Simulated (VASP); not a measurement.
Output of a VASP run:

OUTCAR:
```
 ion  position               nearest neighbor table
   1  0.250  0.000  0.342-   6 3.34   6 3.34   2 3.91   2 3.91
   2  0.750  0.000  0.442-   5 3.37   5 3.37   1 3.91   1 3.91
   3  0.250  0.000  0.558-   8 3.37   8 3.37   4 3.91   4 3.91
   4  0.750  0.000  0.658-   7 3.34   7 3.34   3 3.91   3 3.91
   5  0.750  0.500  0.341-   2 3.37   2 3.37
   6  0.250  0.500  0.442-   1 3.34   1 3.34
   7  0.750  0.500  0.558-   4 3.34   4 3.34
   8  0.250  0.500  0.659-   3 3.37   3 3.37
  LATTYP: Found a simple orthorhombic cell.
 ALAT       =     4.0486651637
 B/A-ratio  =     1.4142135338
 C/A-ratio  =     6.5878255639
 Subroutine PRICEL returns:
 Original cell was already a primitive cell.
 Subroutine GETGRP returns: Found  8 space group operations
The static configuration has the point symmetry C_2h.
 The point group associated with its full space group is D_2h.
The dynamic configuration has the point symmetry C_2h.
 Subroutine INISYM returns: Found  8 space group operations
 Subroutine IBZKPT returns following result:
 Found      9 irreducible k-points:

 Following reciprocal coordinates:
            Coordinates               Weight
  0.000000  0.000000  0.000000      1.000000
  0.250000  0.000000  0.000000      2.000000
  0.500000  0.000000  0.000000      1.000000
  0.000000  0.200000  0.000000      2.000000
  0.250000  0.200000  0.000000      4.000000
  0.500000  0.200000  0.000000      2.000000
  0.000000  0.400000  0.000000      2.000000
  0.250000  0.400000  0.000000      4.000000
  0.500000  0.400000  0.000000      2.000000
   k-points           NKPTS =      9   k-points in BZ     NKDIM =      9   number of bands    NBANDS=     48
   number of dos      NEDOS =    301   number of ions     NIONS =      8
   total plane-waves  NPLWV =  78400
   dimension x,y,z NGX =    28 NGY =   20 NGZ =  140
   dimension x,y,z NGXF=    56 NGYF=   40 NGZF=  280
   ions per type =               4   4
   PREC   = normal    normal or accurate (medium, high low for compatibility)
   ISTART =      1    job   : 0-new  1-cont  2-samecut
   ICHARG =      0    charge: 1-file 2-atom 10-const
   ISPIN  =      1    spin polarized calculation?
   LNONCOLLINEAR =      F non collinear calculations
   LSORBIT =      F    spin-orbit coupling
   INIWAV =      1    electr: 0-lowe 1-rand  2-diag
   ENCUT  =  400.0 eV  29.40 Ry    5.42 a.u.   9.34  6.60 43.50*2*pi/ulx,y,z
   NELM   =    100;   NELMIN=  4; NELMDL=  0     # of ELM steps
   EDIFF  = 0.1E-05   stopping-criterion for ELM
   LREAL  =      F    real-space projection
   NLSPLINE    = F    spline interpolate recip. space projectors
   LMAXMIX     =    4 max onsite mixed and CHGCAR
   VOSKOWN=      0    Vosko Wilk Nusair interpolation
   EDIFFG = 0.1E-04   stopping-criterion for IOM
   NSW    =      0    number of steps for IOM
   NBLOCK =      1;   KBLOCK =      1    inner block; outer block
   IBRION =     -1    ionic relax: 0-MD 1-quasi-New 2-CG
   NFREE  =      0    steps in history (QN), initial steepest desc. (CG)
   ISIF   =      2    stress and relaxation
   ISYM   =      2    0-nonsym 1-usesym 2-fastsym
   TEIN   =    0.0    initial temperature
   TEBEG  =    0.0;   TEEND  =   0.0 temperature during run
   SMASS  =  -3.00    Nose mass-parameter (am)
   PSTRESS=    0.0 pullay stress
   NELECT =      80.0000    total number of electrons
   EFERMI =   0.00;   METHOD = LEGACY
   ISMEAR =     0;   SIGMA  =   0.05  broadening in eV -4-tet -1-fermi 0-gaus
   IALGO  =     38    algorithm
   LDIAG  =      T    sub-space diagonalisation (order eigenvalues)
   IMIX   =      4    mixing-type and parameters
     AMIX     =   0.40;   BMIX     =  1.00
     AMIX_MAG =   1.60;   BMIX_MAG =  1.00
     AMIN     =   0.10
   GGA     = PE    functional components
   VOSKOWN =     0    Vosko Wilk Nusair interpolation
   LHFCALC =     F    Hartree Fock is set to
   LHFONE  =     F    Hartree Fock one center treatment
   AEXX    =    0.0000 exact exchange contribution
   IVDW    =     0    specifies the selected vdW correction
...
```

OSZICAR:
```
       N       E                     dE             d eps       ncg     rms          rms(c)
DAV:   1    -0.218905245186E+02   -0.21891E+02   -0.15614E-05   872   0.169E-02    0.482E-03
DAV:   2    -0.218905230715E+02    0.14471E-05   -0.31225E-06   720   0.805E-03    0.202E-03
DAV:   3    -0.218905224761E+02    0.59536E-06   -0.93923E-07   600   0.533E-03    0.966E-04
DAV:   4    -0.218905224510E+02    0.25124E-07   -0.42111E-07   552   0.242E-03
   1 F= -.21890522E+02 E0= -.21890522E+02  d E =-.722671E-12
```

File OUTCAR:
```
------------------------ aborting loop because EDIFF is reached ----------------------------------------
  FORCE on cell =-STRESS in cart. coord.  units (eV):
  Direction    XX          YY          ZZ          XY          YZ          ZX
  --------------------------------------------------------------------------------------
  Total       -1.1908318     -0.2747698     -0.2355100      0.0000000      0.0000000     -0.0000000
  in kB       -3.0858041     -0.7120114     -0.6102774      0.0000000      0.0000000     -0.0000000
  external PRESSURE =      -1.4693643 kB  Pullay stress =       0.0000000 kB
  volume of cell :      618.29
      direct lattice vectors                 reciprocal lattice vectors
     5.725677068  0.000000000  0.000000000     0.174651834  0.000000000  0.000000000
     0.000000000  4.048665164  0.000000000     0.000000000  0.246994987  0.000000000
     0.000000000  0.000000000 26.671899865     0.000000000  0.000000000  0.037492642
 POSITION                                       TOTAL-FORCE (eV/Angst)
 -----------------------------------------------------------------------------------
      1.43142      0.00000      9.13237         0.000000      0.000000      0.007297
      4.29426      0.00000     11.80040        -0.000000     -0.000000      0.007847
      1.43142      0.00000     14.87150        -0.000000      0.000000     -0.007847
      4.29426      0.00000     17.53953        -0.000000      0.000000     -0.007297
      4.29426      2.02433      9.10745        -0.000000      0.000000      0.001011
      1.43142      2.02433     11.79334        -0.000000     -0.000000      0.002320
      4.29426      2.02433     14.87856        -0.000000      0.000000     -0.002320
      1.43142      2.02433     17.56445        -0.000000     -0.000000     -0.001011
 -----------------------------------------------------------------------------------
    total drift:                                0.000000     -0.000000      0.000000
  FREE ENERGIE OF THE ION-ELECTRON SYSTEM (eV)
  ---------------------------------------------------
  free  energy   TOTEN  =       -21.8905224510 eV

  energy  without entropy=      -21.8905224510  energy(sigma->0) =      -21.89052245

 total charge

# of ion       s       p       d       tot
------------------------------------------
    1        1.304   0.121   9.665  11.090
    2        1.309   0.125   9.665  11.098
    3        1.309   0.125   9.665  11.098
    4        1.304   0.121   9.665  11.090
    5        1.612   3.222   0.005   4.838
    6        1.614   3.223   0.006   4.842
    7        1.614   3.223   0.006   4.842
    8        1.612   3.222   0.005   4.838
--------------------------------------------------
tot         11.676  13.380  38.681  63.737
```
(Selected blocks of OUTCAR.)

File POSCAR:
```
TlBr(110) slab
1
    5.7256770685     0.0000000000     0.0000000000
    0.0000000000     4.0486651637     0.0000000000
    0.0000000000     0.0000000000    26.6718998651
Tl Br
4 4
Direct
  0.2500000000   0.0000000000   0.3423965654
  0.7500000000   0.0000000000   0.4424282884
  0.2500000000   0.0000000000   0.5575717116
  0.7500000000   0.0000000000   0.6576034346
  0.7500000000   0.5000000000   0.3414621964
  0.2500000000   0.5000000000   0.4421636259
  0.7500000000   0.5000000000   0.5578363741
  0.2500000000   0.5000000000   0.6585378036
```

Question: Write an INCAR and KPOINTS that could have produced this output.

Answer: Several could match; the one computed here: the input of the run itself, PBE GGA, plane waves, VASP's PBE PAW potentials (set 64).

KPOINTS:
```
Regular mesh
0
G
  4 5 1
0 0 0
```

INCAR:
```
! general
SYSTEM  = TlBr(110) slab
PREC    = Normal
ENCUT   = 400   ! plane-wave cut-off (eV)
LREAL   = .False.   ! projection in real space or not
LASPH   = .True.   ! aspherical one-centre terms

! electronic loop
EDIFF   = 1E-6   ! SCF stop (eV)
NELM    = 100
NELMIN  = 4
ALGO    = Normal
LMAXMIX = 4   ! l cut-off of mixed one-centre charges

! smearing
ISMEAR  = 0   ! Gaussian
SIGMA   = 0.05   ! width (eV)

! functional
GGA     = PE   ! PBE

! output
LWAVE   = .False.
LCHARG  = .False.
LORBIT  = 11   ! lm-projected
LVHAR   = .True.

! other
LDIPOL  = .True.
IDIPOL  = 3
DIPOL   = 0.5 0.5 0.5
```

POTCAR, in this order: Tl_d Br (PBE.64 set). Program: vasp_std. Read from the step before: WAVECAR.

The cell is a thin slab with vacuum, built from TlBr (CsCl type): (110) face.
